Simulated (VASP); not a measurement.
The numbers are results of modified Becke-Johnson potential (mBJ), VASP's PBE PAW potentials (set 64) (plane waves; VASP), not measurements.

A VASP calculation is set up with these files.

**KPOINTS**
```
Automatic mesh
0
Gamma
6 6 4
0 0 0
```

File POSCAR:
```
Ge
4.1121130
  1.0000000269   0.0000000000   0.0000000000
  0.0000000000   1.0000000269   0.0000000000
  0.0000000000   0.0000000000   1.3490040424
Ge
4
Cart
  0.0000000000   0.0000000000   1.3490040424
  0.5000000134   1.0000000269   0.3372510106
  0.5000000134   0.5000000134   0.6745020212
  0.0000000000   0.5000000134   1.0117530318
```

**KPOINTS_OPT**
```
k-points along high-symmetry lines
15
Line-mode
Reciprocal
  0.000000   0.000000   0.000000 ! GAMMA
  0.500000   0.500000   0.000000 ! S

  0.000000   0.000000   0.000000 ! GAMMA
  0.000000   0.000000   0.500000 ! Z

  0.000000   0.000000   0.000000 ! GAMMA
  0.500000   0.000000   0.000000 ! X

  0.000000   0.000000   0.000000 ! GAMMA
  0.000000   0.500000   0.000000 ! Y

  0.000000   0.000000   0.000000 ! GAMMA
  0.500000   0.000000   0.500000 ! U

  0.000000   0.000000   0.000000 ! GAMMA
  0.000000   0.500000   0.500000 ! T

  0.500000   0.500000   0.000000 ! S
  0.500000   0.500000   0.500000 ! R

  0.000000   0.000000   0.500000 ! Z
  0.500000   0.500000   0.500000 ! R
```

### INCAR
```
ALGO = Normal
EDIFF = 1E-6
ENCUT = 400
ISIF = 0
ISMEAR = 0
LASPH = .True.
LCHARG = .False.
LMAXMIX = 4
LMIXTAU = .True.
LORBIT = 11
LREAL = .False.
LWAVE = .False.
METAGGA = MBJ
NELM = 200
PREC = Accurate
SIGMA = 0.05
SYSTEM = Ge
```

POTCAR, in this order: Ge_d (PBE.64 set). Program: vasp_std. Read from the step before: WAVECAR.

The resulting files:

File OSZICAR:
```
       N       E                     dE             d eps       ncg     rms          rms(c)
DAV:   1     0.436787678725E+03    0.43679E+03   -0.69364E+00  2482   0.302E+01    0.250E+00
DAV:   2     0.436698166643E+03   -0.89512E-01   -0.26910E+00  2028   0.105E+01    0.197E+00
DAV:   3     0.437635394448E+03    0.93723E+00   -0.17258E-01  2356   0.408E+00    0.116E+00
DAV:   4     0.438773366975E+03    0.11380E+01   -0.33731E-01  2072   0.354E+00    0.343E-01
DAV:   5     0.438865588418E+03    0.92221E-01   -0.15350E-01  2054   0.317E+00    0.243E-01
DAV:   6     0.439082281792E+03    0.21669E+00   -0.12370E-02  2086   0.551E-01    0.860E-02
DAV:   7     0.439171199610E+03    0.88918E-01   -0.72913E-03  2087   0.434E-01    0.505E-02
DAV:   8     0.439197468543E+03    0.26269E-01   -0.38022E-03  2080   0.283E-01    0.317E-02
DAV:   9     0.439205980230E+03    0.85117E-02   -0.36765E-04  2434   0.221E-01    0.174E-02
DAV:  10     0.439220624753E+03    0.14645E-01   -0.19802E-04  2010   0.597E-02    0.601E-03
DAV:  11     0.439221926221E+03    0.13015E-02   -0.38551E-05  1948   0.470E-02    0.407E-03
DAV:  12     0.439223268923E+03    0.13427E-02   -0.71339E-06  1678   0.144E-02    0.268E-03
DAV:  13     0.439223550661E+03    0.28174E-03   -0.10284E-06  1411   0.108E-02    0.147E-03
DAV:  14     0.439222212896E+03   -0.13378E-02   -0.11236E-06  1297   0.525E-03    0.604E-04
DAV:  15     0.439222222127E+03    0.92315E-05   -0.19989E-07  1031   0.512E-03    0.676E-04
DAV:  16     0.439221759840E+03   -0.46229E-03   -0.78412E-08  1021   0.172E-03    0.320E-04
DAV:  17     0.439221638406E+03   -0.12143E-03   -0.23263E-08  1029   0.111E-03    0.303E-04
DAV:  18     0.439221190468E+03   -0.44794E-03   -0.11703E-08  1021   0.790E-04    0.557E-05
DAV:  19     0.439221242249E+03    0.51781E-04   -0.12123E-08  1029   0.846E-04    0.756E-05
DAV:  20     0.439221207959E+03   -0.34289E-04   -0.20318E-09  1021   0.371E-04    0.420E-05
DAV:  21     0.439221201167E+03   -0.67930E-05   -0.70115E-10  1005   0.244E-04    0.455E-05
DAV:  22     0.439221197583E+03   -0.35838E-05   -0.32865E-10  1005   0.146E-04    0.434E-05
DAV:  23     0.439221171642E+03   -0.25941E-04   -0.20706E-10  1005   0.999E-05    0.189E-05
DAV:  24     0.439221155856E+03   -0.15786E-04   -0.66475E-11  1005   0.576E-05    0.691E-06
DAV:  25     0.439221150771E+03   -0.50847E-05   -0.18925E-11  1002   0.320E-05    0.435E-06
DAV:  26     0.439221151339E+03    0.56735E-06   -0.54168E-12   999   0.239E-05
   1 F= 0.43922115E+03 E0= 0.43922116E+03  d E =-.197611E-04
       N       E                     dE             ncg
       N       E                     dE             ncg
       N       E                     dE             ncg
       N       E                     dE             ncg
```

**OUTCAR**
```
------------------------ aborting loop because EDIFF is reached ----------------------------------------
  volume of cell :       93.80
      direct lattice vectors                 reciprocal lattice vectors
     4.112113111  0.000000000  0.000000000     0.243183972  0.000000000  0.000000000
     0.000000000  4.112113111  0.000000000     0.000000000  0.243183972  0.000000000
     0.000000000  0.000000000  5.547257060     0.000000000  0.000000000  0.180269273
 POSITION                                       TOTAL-FORCE (eV/Angst)
 -----------------------------------------------------------------------------------
      0.00000      0.00000      0.00000         0.000000     -0.000000      0.000000
      2.05606      0.00000      1.38681         0.000000     -0.000000     -0.000000
      2.05606      2.05606      2.77363        -0.000000      0.000000     -0.000000
      0.00000      2.05606      4.16044        -0.000000      0.000000     -0.000000
 -----------------------------------------------------------------------------------
    total drift:                                0.000000      0.000000      0.000000
  FREE ENERGIE OF THE ION-ELECTRON SYSTEM (eV)
  ---------------------------------------------------
  free  energy   TOTEN  =       439.2211513388 eV

  energy  without entropy=      439.2211710998  energy(sigma->0) =      439.22116122

     CMBJ =    1.0000

     CMBJA=   -0.0120

     CMBJB=    1.0230

     CMBJE=    0.5000

    CMBJ =    1.2136

 total charge

# of ion       s       p       d       tot
------------------------------------------
    1        0.997   1.215  10.016  12.228
    2        0.997   1.215  10.016  12.228
    3        0.997   1.215  10.016  12.228
    4        0.997   1.215  10.016  12.228
--------------------------------------------------
tot          3.989   4.861  40.063  48.913
```
(Selected blocks of OUTCAR.)

### OUTCAR
```
 val. band max:        4.9356726916   @ k =   0.0000   0.0000   0.0000

 cond. band min:       5.1085030513   @ k =   0.0000   0.0000   0.0000


 Fermi energy:         5.0220878755

 k-point     1 :       0.0000    0.0000    0.0000
  band No.  band energies     occupation
      1     -20.3953      2.00000
      2     -20.3953      2.00000
      3     -20.3802      2.00000
      4     -20.3691      2.00000
      5     -20.3691      2.00000
      6     -20.3105      2.00000
      7     -20.3097      2.00000
      8     -20.3041      2.00000
      9     -20.3041      2.00000
     10     -20.2063      2.00000
     11     -20.2063      2.00000
     12     -20.1830      2.00000
     13     -20.1830      2.00000
     14     -20.1536      2.00000
     15     -20.1536      2.00000
     16     -20.1357      2.00000
     17     -20.1252      2.00000
     18     -20.1100      2.00000
     19     -20.1100      2.00000
     20     -20.1083      2.00000
     21      -7.6494      2.00000
     22      -3.7356      2.00000
     23      -3.7356      2.00000
     24       1.6095      2.00000
     25       1.6095      2.00000
     26       4.5607      2.00000
     27       4.5607      2.00000
     28       4.9357      1.98548
     29       5.1085      0.01452
     30       5.7480      0.00000
     31       5.7480      0.00000
     32       7.3726      0.00000
     33       7.5778      0.00000

 k-point     2 :       0.1667    0.0000    0.0000
  band No.  band energies     occupation
      1     -20.4070      2.00000
      2     -20.3955      2.00000
      3     -20.3851      2.00000
      4     -20.3758      2.00000
      5     -20.3689      2.00000
      6     -20.3044      2.00000
      7     -20.3017      2.00000
      8     -20.2981      2.00000
      9     -20.2766      2.00000
     10     -20.2116      2.00000
     11     -20.2102      2.00000
     12     -20.2044      2.00000
     13     -20.1830      2.00000
     14     -20.1636      2.00000
     15     -20.1600      2.00000
...
```

mBJ is a potential without an energy functional, so only the levels count.

The compound is Ge in the diamond structure. This cell is bulk Ge strained like a film, by +2 % along both in-plane axes, counted from PBEsol's relaxed lattice and not from the measured one. Its height is clearly smaller than Ge's elastic constants would give at this strain, so the gap and the splitting of the valence bands belong to this cell and not to a real film at +2 %. The cell holds two primitive cells, which folds the zone: band edges that both lie at Γ here don't by themselves prove a direct gap. Spin–orbit coupling is left out.
